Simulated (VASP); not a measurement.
All values below come from PBE GGA, VASP's PBE PAW potentials (set 64) (plane waves; VASP).

VASP input:

**POSCAR**
```
SiC
1
    0.0000000000     4.3600000000     4.3600000000
    4.3600000000     0.0000000000     4.3600000000
    4.3600000000     4.3600000000     0.0000000000
Si C
8 8
Direct
  0.0000000000   0.0000000000   0.0000000000
  0.0000000000   0.0000000000   0.5000000000
  0.0000000000   0.5000000000   0.0000000000
  0.0000000000   0.5000000000   0.5000000000
  0.5000000000   0.0000000000   0.0000000000
  0.5000000000   0.0000000000   0.5000000000
  0.5000000000   0.5000000000   0.0000000000
  0.5000000000   0.5000000000   0.5000000000
  0.1250000000   0.1250000000   0.1250000000
  0.1250000000   0.1250000000   0.6250000000
  0.1250000000   0.6250000000   0.1250000000
  0.1250000000   0.6250000000   0.6250000000
  0.6250000000   0.1250000000   0.1250000000
  0.6250000000   0.1250000000   0.6250000000
  0.6250000000   0.6250000000   0.1250000000
  0.6250000000   0.6250000000   0.6250000000
```

**INCAR**
```
SYSTEM  =  SiC
MDALGO  =  2
NSW  =  50
IBRION  =  0
SMASS  =  0
TEBEG  =  300
ENCUT  =  400   ! plane-wave cut-off (eV)
NELMIN  =  4
PREC  =  Normal
EDIFF  =  1E-5
LWAVE  =  .FALSE.
TEEND  =  300
ALGO  =  Fast
ISMEAR  =  -1   ! Fermi-Dirac
SIGMA  =  0.0259   ! width (eV)
ISIF  =  2
GGA  =  PE
NELM  =  100   ! most electronic steps
ISYM  =  0
POTIM  =  1   ! step
RANDOM_SEED  =  434251 0 0
LCHARG  =  .FALSE.
LREAL  =  Auto
```

**KPOINTS**
```
Automatic
0
gamma
  1 1 1
0 0 0
```

POTCAR, in this order: Si C (PBE.64 set). Program: vasp_gam.

Output

### OUTCAR
```
 ion  position               nearest neighbor table
   1  0.000  0.000  0.000-   9 1.89  10 1.89  11 1.89  13 1.89   3 3.08   5 3.08   2 3.08   2 3.08
                             4 3.08   6 3.08   3 3.08   4 3.08   7 3.08   5 3.08   6 3.08   7 3.08
   2  0.000  0.000  0.500-  10 1.89   9 1.89  12 1.89  14 1.89   4 3.08   6 3.08   1 3.08   1 3.08
                             3 3.08   5 3.08   3 3.08   4 3.08   8 3.08   5 3.08   6 3.08   8 3.08
   3  0.000  0.500  0.000-  11 1.89   9 1.89  12 1.89  15 1.89   4 3.08   7 3.08   1 3.08   2 3.08
                             4 3.08   8 3.08   1 3.08   2 3.08   5 3.08   5 3.08   7 3.08   8 3.08
   4  0.000  0.500  0.500-  12 1.89  11 1.89  10 1.89  16 1.89   3 3.08   8 3.08   2 3.08   1 3.08
                             3 3.08   7 3.08   1 3.08   2 3.08   6 3.08   6 3.08   7 3.08   8 3.08
   5  0.500  0.000  0.000-  13 1.89   9 1.89  14 1.89  15 1.89   6 3.08   7 3.08   1 3.08   2 3.08
                             6 3.08   8 3.08   3 3.08   7 3.08   8 3.08   1 3.08   2 3.08   3 3.08
   6  0.500  0.000  0.500-  14 1.89  13 1.89  10 1.89  16 1.89   5 3.08   8 3.08   2 3.08   1 3.08
                             5 3.08   7 3.08   4 3.08   7 3.08   8 3.08   1 3.08   2 3.08   4 3.08
   7  0.500  0.500  0.000-  15 1.89  13 1.89  11 1.89  16 1.89   5 3.08   8 3.08   3 3.08   4 3.08
                             6 3.08   8 3.08   1 3.08   5 3.08   6 3.08   1 3.08   3 3.08   4 3.08
   8  0.500  0.500  0.500-  16 1.89  14 1.89  15 1.89  12 1.89   6 3.08   7 3.08   4 3.08   3 3.08
                             5 3.08   7 3.08   2 3.08   5 3.08   6 3.08   2 3.08   3 3.08   4 3.08
   9  0.125  0.125  0.125-   1 1.89   2 1.89   3 1.89   5 1.89
  10  0.125  0.125  0.625-   2 1.89   1 1.89   4 1.89   6 1.89
  11  0.125  0.625  0.125-   3 1.89   1 1.89   4 1.89   7 1.89
  12  0.125  0.625  0.625-   4 1.89   3 1.89   2 1.89   8 1.89
  13  0.625  0.125  0.125-   5 1.89   1 1.89   6 1.89   7 1.89
  14  0.625  0.125  0.625-   6 1.89   5 1.89   2 1.89   8 1.89
  15  0.625  0.625  0.125-   7 1.89   5 1.89   3 1.89   8 1.89
  16  0.625  0.625  0.625-   8 1.89   6 1.89   7 1.89   4 1.89
 Subroutine IBZKPT returns following result:
 Found      1 irreducible k-points:

 Following reciprocal coordinates:
            Coordinates               Weight
  0.000000  0.000000  0.000000      1.000000
   k-points           NKPTS =      1   k-points in BZ     NKDIM =      1   number of bands    NBANDS=     41
   number of dos      NEDOS =    301   number of ions     NIONS =     16
   total plane-waves  NPLWV =  27000
   dimension x,y,z NGX =    30 NGY =   30 NGZ =   30
   dimension x,y,z NGXF=    60 NGYF=   60 NGZF=   60
   ions per type =               8   8
   PREC   = normal    normal or accurate (medium, high low for compatibility)
   ISTART =      0    job   : 0-new  1-cont  2-samecut
   ICHARG =      2    charge: 1-file 2-atom 10-const
...
```

File OSZICAR:
```
...
       N       E                     dE             d eps       ncg     rms          rms(c)
DAV:   1    -0.995949140729E+02   -0.10877E-01   -0.16040E-03   115   0.539E-01    0.173E-02
RMM:   2    -0.995949434200E+02   -0.29347E-04   -0.32013E-04    81   0.896E-02    0.822E-03
RMM:   3    -0.995949461462E+02   -0.27261E-05   -0.36613E-05    56   0.268E-02    0.752E-03
RMM:   4    -0.995949460646E+02    0.81561E-07   -0.59296E-06    47   0.998E-03
     36 T=   250. E= -.99894524E+02 F= -.99594946E+02 E0= -.99594856E+02  EK= 0.48484E+00 SP= -.95E+00 SK= 0.16E+00
       N       E                     dE             d eps       ncg     rms          rms(c)
DAV:   1    -0.996149912073E+02   -0.20045E-01   -0.16550E-03   108   0.533E-01    0.174E-02
RMM:   2    -0.996150286315E+02   -0.37424E-04   -0.39328E-04    81   0.927E-02    0.826E-03
RMM:   3    -0.996150355404E+02   -0.69089E-05   -0.80090E-05    64   0.293E-02    0.828E-03
RMM:   4    -0.996150355139E+02    0.26543E-07   -0.95249E-06    48   0.107E-02
     37 T=   233. E= -.99894857E+02 F= -.99615036E+02 E0= -.99614953E+02  EK= 0.45109E+00 SP= -.88E+00 SK= 0.15E+00
       N       E                     dE             d eps       ncg     rms          rms(c)
DAV:   1    -0.996409781834E+02   -0.25943E-01   -0.46681E-04   140   0.532E-01    0.158E-02
RMM:   2    -0.996410062150E+02   -0.28032E-04   -0.28965E-04    80   0.841E-02    0.923E-03
RMM:   3    -0.996410110814E+02   -0.48664E-05   -0.57266E-05    60   0.244E-02    0.857E-03
RMM:   4    -0.996410112228E+02   -0.14136E-06   -0.72234E-06    46   0.942E-03
     38 T=   221. E= -.99895114E+02 F= -.99641011E+02 E0= -.99640942E+02  EK= 0.42884E+00 SP= -.82E+00 SK= 0.13E+00
       N       E                     dE             d eps       ncg     rms          rms(c)
DAV:   1    -0.996698532676E+02   -0.28842E-01   -0.77296E-04   131   0.538E-01    0.173E-02
RMM:   2    -0.996698919763E+02   -0.38709E-04   -0.41491E-04    81   0.899E-02    0.855E-03
RMM:   3    -0.996699017939E+02   -0.98176E-05   -0.10776E-04    66   0.291E-02    0.801E-03
RMM:   4    -0.996699017417E+02    0.52265E-07   -0.96076E-06    47   0.107E-02
     39 T=   214. E= -.99895284E+02 F= -.99669902E+02 E0= -.99669848E+02  EK= 0.41423E+00 SP= -.76E+00 SK= 0.12E+00
       N       E                     dE             d eps       ncg     rms          rms(c)
DAV:   1    -0.996992631103E+02   -0.29361E-01   -0.20221E-03    99   0.547E-01    0.159E-02
RMM:   2    -0.996993022759E+02   -0.39166E-04   -0.40746E-04    82   0.947E-02    0.856E-03
RMM:   3    -0.996993066394E+02   -0.43635E-05   -0.49044E-05    63   0.300E-02    0.865E-03
RMM:   4    -0.996993069994E+02   -0.36003E-06   -0.98756E-06    48   0.112E-02
     40 T=   209. E= -.99895385E+02 F= -.99699307E+02 E0= -.99699268E+02  EK= 0.40430E+00 SP= -.70E+00 SK= 0.10E+00
       N       E                     dE             d eps       ncg     rms          rms(c)
DAV:   1    -0.997275669062E+02   -0.28260E-01   -0.48659E-04   123   0.567E-01    0.160E-02
RMM:   2    -0.997275938720E+02   -0.26966E-04   -0.28788E-04    81   0.771E-02    0.727E-03
RMM:   3    -0.997275974533E+02   -0.35812E-05   -0.43044E-05    60   0.238E-02    0.652E-03
RMM:   4    -0.997275974992E+02   -0.45915E-07   -0.65384E-06    45   0.892E-03
     41 T=   205. E= -.99895454E+02 F= -.99727597E+02 E0= -.99727570E+02  EK= 0.39709E+00 SP= -.65E+00 SK= 0.84E-01
       N       E                     dE             d eps       ncg     rms          rms(c)
DAV:   1    -0.997537993050E+02   -0.26202E-01   -0.60801E-04   139   0.580E-01    0.137E-02
RMM:   2    -0.997538192939E+02   -0.19989E-04   -0.21104E-04    82   0.726E-02    0.714E-03
RMM:   3    -0.997538207077E+02   -0.14138E-05   -0.20099E-05    50   0.212E-02    0.674E-03
RMM:   4    -0.997538204888E+02    0.21888E-06   -0.35554E-06    47   0.767E-03
     42 T=   202. E= -.99895451E+02 F= -.99753820E+02 E0= -.99753801E+02  EK= 0.39152E+00 SP= -.60E+00 SK= 0.69E-01
       N       E                     dE             d eps       ncg     rms          rms(c)
DAV:   1    -0.997776772736E+02   -0.23857E-01   -0.33914E-04   115   0.596E-01    0.132E-02
RMM:   2    -0.997776991698E+02   -0.21896E-04   -0.23188E-04    80   0.691E-02    0.643E-03
RMM:   3    -0.997777009544E+02   -0.17846E-05   -0.23424E-05    51   0.212E-02    0.598E-03
RMM:   4    -0.997777007264E+02    0.22798E-06   -0.39839E-06    46   0.802E-03
     43 T=   200. E= -.99895410E+02 F= -.99777701E+02 E0= -.99777687E+02  EK= 0.38716E+00 SP= -.56E+00 SK= 0.55E-01
       N       E                     dE             d eps       ncg     rms          rms(c)
DAV:   1    -0.997994036043E+02   -0.21703E-01   -0.34867E-04   124   0.616E-01    0.115E-02
RMM:   2    -0.997994231451E+02   -0.19541E-04   -0.20582E-04    82   0.664E-02    0.674E-03
RMM:   3    -0.997994254108E+02   -0.22657E-05   -0.29483E-05    54   0.209E-02    0.637E-03
RMM:   4    -0.997994251844E+02    0.22632E-06   -0.48883E-06    46   0.783E-03
     44 T=   198. E= -.99895344E+02 F= -.99799425E+02 E0= -.99799415E+02  EK= 0.38413E+00 SP= -.52E+00 SK= 0.43E-01
       N       E                     dE             d eps       ncg     rms          rms(c)
DAV:   1    -0.998195591442E+02   -0.20134E-01   -0.41244E-04   116   0.634E-01    0.109E-02
RMM:   2    -0.998195761792E+02   -0.17035E-04   -0.17963E-04    82   0.626E-02    0.696E-03
RMM:   3    -0.998195772942E+02   -0.11150E-05   -0.19377E-05    50   0.196E-02    0.676E-03
RMM:   4    -0.998195767270E+02    0.56719E-06   -0.34753E-06    46   0.738E-03
     45 T=   197. E= -.99895283E+02 F= -.99819577E+02 E0= -.99819568E+02  EK= 0.38285E+00 SP= -.49E+00 SK= 0.32E-01
       N       E                     dE             d eps       ncg     rms          rms(c)
DAV:   1    -0.998388503495E+02   -0.19273E-01   -0.43461E-04   116   0.653E-01    0.124E-02
RMM:   2    -0.998388719484E+02   -0.21599E-04   -0.22895E-04    82   0.690E-02    0.753E-03
RMM:   3    -0.998388733609E+02   -0.14125E-05   -0.26291E-05    52   0.230E-02    0.716E-03
RMM:   4    -0.998388723103E+02    0.10506E-05   -0.47591E-06    47   0.867E-03
     46 T=   198. E= -.99895217E+02 F= -.99838872E+02 E0= -.99838866E+02  EK= 0.38396E+00 SP= -.46E+00 SK= 0.22E-01
       N       E                     dE             d eps       ncg     rms          rms(c)
DAV:   1    -0.998580628515E+02   -0.19189E-01   -0.41941E-04   140   0.669E-01    0.124E-02
RMM:   2    -0.998580853026E+02   -0.22451E-04   -0.23668E-04    81   0.680E-02    0.830E-03
RMM:   3    -0.998580868772E+02   -0.15745E-05   -0.30540E-05    54   0.223E-02    0.837E-03
RMM:   4    -0.998580857142E+02    0.11629E-05   -0.50617E-06    46   0.869E-03
     47 T=   200. E= -.99895172E+02 F= -.99858086E+02 E0= -.99858081E+02  EK= 0.38807E+00 SP= -.44E+00 SK= 0.14E-01
       N       E                     dE             d eps       ncg     rms          rms(c)
DAV:   1    -0.998777853235E+02   -0.19698E-01   -0.58447E-04   140   0.691E-01    0.144E-02
RMM:   2    -0.998778125764E+02   -0.27253E-04   -0.30478E-04    82   0.774E-02    0.103E-02
RMM:   3    -0.998778136360E+02   -0.10596E-05   -0.35542E-05    61   0.269E-02    0.932E-03
RMM:   4    -0.998778114195E+02    0.22165E-05   -0.98204E-06    47   0.119E-02
     48 T=   204. E= -.99895130E+02 F= -.99877811E+02 E0= -.99877808E+02  EK= 0.39566E+00 SP= -.42E+00 SK= 0.86E-02
       N       E                     dE             d eps       ncg     rms          rms(c)
DAV:   1    -0.998984070541E+02   -0.20593E-01   -0.82642E-04   148   0.714E-01    0.154E-02
RMM:   2    -0.998984388944E+02   -0.31840E-04   -0.35608E-04    81   0.803E-02    0.112E-02
RMM:   3    -0.998984404854E+02   -0.15910E-05   -0.45470E-05    68   0.280E-02    0.101E-02
RMM:   4    -0.998984380870E+02    0.23985E-05   -0.10587E-05    47   0.122E-02
     49 T=   210. E= -.99895121E+02 F= -.99898438E+02 E0= -.99898435E+02  EK= 0.40698E+00 SP= -.41E+00 SK= 0.44E-02
       N       E                     dE             d eps       ncg     rms          rms(c)
DAV:   1    -0.999199064771E+02   -0.21466E-01   -0.12705E-03   164   0.732E-01    0.172E-02
RMM:   2    -0.999199336324E+02   -0.27155E-04   -0.34520E-04    81   0.820E-02    0.109E-02
RMM:   3    -0.999199340096E+02   -0.37718E-06   -0.41718E-05    66   0.282E-02    0.850E-03
RMM:   4    -0.999199324697E+02    0.15399E-05   -0.11527E-05    47   0.130E-02
     50 T=   218. E= -.99895124E+02 F= -.99919932E+02 E0= -.99919931E+02  EK= 0.42189E+00 SP= -.40E+00 SK= 0.18E-02
```

**OUTCAR**
```
------------------------ aborting loop because EDIFF is reached ----------------------------------------
  FORCE on cell =-STRESS in cart. coord.  units (eV):
  Direction    XX          YY          ZZ          XY          YZ          ZX
  --------------------------------------------------------------------------------------
  Total        5.7463838      6.7857484     12.7189027      1.2701201      0.8197972      0.2213195
  in kB       55.5412622     65.5871670    122.9336461     12.2762548      7.9236917      2.1391477
  external PRESSURE =      81.3540251 kB  Pullay stress =       0.0000000 kB
  kinetic pressure (ideal gas correction) =      2.67 kB
  total pressure  =     84.03 kB
  Total+kin.    57.950      67.616     126.516      12.363       7.659       1.673
  volume of cell :      165.76
      direct lattice vectors                 reciprocal lattice vectors
     0.000000000  4.360000000  4.360000000    -0.114678899  0.114678899  0.114678899
     4.360000000  0.000000000  4.360000000     0.114678899 -0.114678899  0.114678899
     4.360000000  4.360000000  0.000000000     0.114678899  0.114678899 -0.114678899
 POSITION                                       TOTAL-FORCE (eV/Angst)
 -----------------------------------------------------------------------------------
      4.42263      8.65570      4.35910        -0.063823      0.935411      0.148162
      2.14221      2.14616      0.01525        -0.141359      0.845330     -0.100015
      2.25298      0.12927      2.25945        -0.805448     -0.001789     -0.305124
      4.54942      6.59508      6.54922        -1.430446      0.030591      0.698037
      8.55406      6.49442      6.48892         1.207511      0.004965     -0.014443
      2.13414      4.21233      2.10126        -0.079038      0.274853      0.529103
      6.52408      6.53217      4.37434         1.107960     -0.092248     -0.414906
      4.31198      4.46497      4.35493        -0.244635     -0.961034      0.115468
      1.05458      1.13707      1.11189         0.377404     -0.936948      0.151166
      3.34039      3.23470      1.08521         0.858017     -1.445535     -0.470395
      3.48846      1.18720      3.31601        -0.335296     -0.304217     -0.502062
      5.48240      3.44133      3.39674         0.878608     -0.214718     -0.754232
      1.01315      3.06381      3.22406        -0.253419      0.287177      0.106786
      3.05980      5.36705      3.14563         0.407117      0.412041      1.083655
      3.17503      3.34703      5.47488        -0.673982      0.677078      0.117999
      5.51931      5.40498      5.44658        -0.815616      0.487056     -0.391631
 -----------------------------------------------------------------------------------
    total drift:                               -0.006442     -0.001986     -0.002430
  FREE ENERGIE OF THE ION-ELECTRON SYSTEM (eV)
  ---------------------------------------------------
  free  energy   TOTEN  =       -99.9199324697 eV

  energy  without entropy=      -99.9199286625  energy(sigma->0) =      -99.91993057
  ENERGY OF THE ELECTRON-ION-THERMOSTAT SYSTEM (eV)
  ---------------------------------------------------
% ion-electron   TOTEN  =       -99.919932  see above
  kinetic energy EKIN   =         0.421889
  kin. lattice  EKIN_LAT=         0.000000  (temperature  217.59 K)
  nose potential ES     =        -0.398868
  nose kinetic   EPS    =         0.001788
  ---------------------------------------------------
  total energy   ETOTAL =       -99.895124 eV
```
(Selected blocks of OUTCAR.)

File CONTCAR:
```
SiC
   1.00000000000000
     0.0000000000000000    4.3600000000000003    4.3600000000000003
     4.3600000000000003    0.0000000000000000    4.3600000000000003
     4.3600000000000003    4.3600000000000003    0.0000000000000000
  Si              C
     8     8
Direct
    -0.0146593791484834    0.0144525825041448   -0.0000876252857840
     0.0022014009470110    0.0012952535070155    0.4900367594136737
     0.0155658715535773    0.5026555883454507    0.0140832924143341
    -0.0143488360569878    0.5164633939865332    0.5269811652275845
     0.5079449781222996   -0.0196600465407001   -0.0183998447707597
     0.4792942088042352    0.0026461664877480    0.4868364559563907
     0.5025724642446066    0.5007172103097685   -0.0043690232051009
     0.5169633470055224    0.4818740215726304    0.5071114891710929
     0.1369699688846837    0.1180507125266061    0.1238260876958379
     0.1123309431509423    0.1365698897853601    0.6295738294710613
     0.1163706487124587    0.6441825992366180    0.1559231623672300
     0.1554671451899168    0.6236025104160559    0.6338286466516342
     0.6048992675847086    0.1345634532344765    0.0978093459370329
     0.6253302283760309    0.0961437078557203    0.6056447626363665
     0.6475777288472279    0.6081285089847360    0.1200905137801975
     0.6114966678782138    0.6377200267276207    0.6281765923766002
```

At this cut-off the stress carries a Pulay error, which pulls relaxed volumes low.

The cell is a supercell, built from SiC (zinc blende). Its lattice is the typed one, not relaxed at this level.
